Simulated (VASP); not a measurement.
IrO$_{2}$ (rutile) is relaxed at rising pressure, each step from the one before. Symmetry mostly holds the structure type, and other phases were not tried. The k-mesh is the same at every pressure shown.

Input:

```cif
data_Ir2O4
_chemical_formula_sum 'Ir2 O4'
_space_group_name_H-M_alt 'P 1'
_space_group_IT_number 1
_cell_length_a 4.48537
_cell_length_b 4.48537
_cell_length_c 3.16143
_cell_angle_alpha 90.000
_cell_angle_beta 90.000
_cell_angle_gamma 90.000
loop_
_space_group_symop_operation_xyz
  'x, y, z'
loop_
_atom_site_label
_atom_site_type_symbol
_atom_site_fract_x
_atom_site_fract_y
_atom_site_fract_z
_atom_site_occupancy
Ir1 Ir 0.00000 0.00000 0.00000 1
Ir2 Ir 0.50000 0.50000 0.50000 1
O1 O 0.30876 0.30876 0.00000 1
O2 O 0.80876 0.19124 0.50000 1
O3 O 0.19124 0.80876 0.50000 1
O4 O 0.69124 0.69124 0.00000 1
```

Method: PBEsol GGA, VASP's PBE PAW potentials (set 64) (plane waves; VASP 6.6.1). Run with 620 eV cut-off, 7×7×10 Γ-centred mesh, first-order Methfessel-Paxton smearing of 0.10 eV, potentials Ir O.

Unless said otherwise, spin-orbit coupling is left out, though it shifts the bands of the heavy elements here.

```
P (GPa)  V (Å³/atom)  H − H(0) (eV/atom)  space group  gap on the mesh (eV)  k-mesh
-------  -----------  ------------------  -----------  --------------------  ------
0              10.60               0.000     P4_2/mnm                  0.00  7×7×10
5                  ?                   ?     P4_2/mnm                  0.00  7×7×10
10             10.27               0.652     P4_2/mnm                  0.00  7×7×10
20              9.99               1.285     P4_2/mnm                  0.00  7×7×10
30              9.74               1.901     P4_2/mnm                  0.00  7×7×10
45                 ?                   ?     P4_2/mnm                  0.00  7×7×10
```

Complete the blanks.

- 5, V (Å³/atom): 10.43
- 5, H − H(0) (eV/atom): 0.329
- 45, V (Å³/atom): 9.43
- 45, H − H(0) (eV/atom): 2.799

Pressures at which the relaxation failed are left out.

The compound is IrO2 in the rutile structure.
